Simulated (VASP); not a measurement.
A convergence study with VASP on NbC (rock salt): one setting is varied, all else stays as given below, so the limit is that of these other settings.

```
CELL_PARAMETERS angstrom
      0.00000     2.23500     2.23500
      2.23500     0.00000     2.23500
      2.23500     2.23500     0.00000
ATOMIC_POSITIONS crystal
  Nb 0.00000 0.00000 0.00000
  C  0.50000 0.50000 0.50000
```

The numbers are results of PBE GGA, VASP's PBE PAW potentials (set 64) (plane waves; VASP 6.6.1), not measurements. The tightest run used: 700 eV cut-off, 20×20×20 Monkhorst-Pack mesh, first-order Methfessel-Paxton smearing of 0.10 eV, potentials Nb_sv C.

**Question.** The settings run are 2×2×2 mesh; 3×3×3 mesh; 4×4×4 mesh; 5×5×5 mesh; 6×6×6 mesh; 7×7×7 mesh; 8×8×8 mesh; 9×9×9 mesh; 10×10×10 mesh; 11×11×11 mesh; 12×12×12 mesh; 13×13×13 mesh; 14×14×14 mesh; 15×15×15 mesh; 16×16×16 mesh; 17×17×17 mesh; 18×18×18 mesh; 19×19×19 mesh; 20×20×20 mesh. From which on does the stress (every component) stay within 0.1 GPa of the tightest run?

**Answer.** From 9×9×9 mesh on: it is off by 0.07 there and by no more than 0.1 in any finer run, while 8×8×8 mesh is off by 0.11.
```
setting        E (eV/atom)  pressure (GPa)  irreducible k-points  difference judged (GPa)
-------------  -----------  --------------  --------------------  -----------------------
2×2×2 mesh        -10.1082            7.02                     2                     4.57
3×3×3 mesh        -10.0267            6.62                     4                     4.17
4×4×4 mesh        -10.2454            3.05                    10                     0.60
5×5×5 mesh        -10.2799            2.37                    10                     0.08
6×6×6 mesh        -10.2852            2.28                    28                     0.16
7×7×7 mesh        -10.2714            2.46                    20                     0.01
8×8×8 mesh        -10.2657            2.55                    60                     0.11
9×9×9 mesh        -10.2659            2.52                    35                     0.07
10×10×10 mesh     -10.2710            2.46                   110                     0.02
11×11×11 mesh     -10.2736            2.43                    56                     0.02
12×12×12 mesh     -10.2762            2.42                   182                     0.03
13×13×13 mesh     -10.2744            2.43                    84                     0.02
14×14×14 mesh     -10.2728            2.44                   280                     0.00
15×15×15 mesh     -10.2714            2.47                   120                     0.02
16×16×16 mesh     -10.2728            2.45                   408                     0.01
17×17×17 mesh     -10.2740            2.44                   165                     0.00
18×18×18 mesh     -10.2740            2.45                   570                     0.01
19×19×19 mesh     -10.2734            2.45                   220                     0.01
20×20×20 mesh     -10.2732            2.44                   770                     0.00
```

VASP warned of too few bands at 3×3×3 mesh.

The compound is NbC in the rock salt structure. The cell was not relaxed at this level. The electron count is odd and the run is not spin-polarised, which forces a metal.
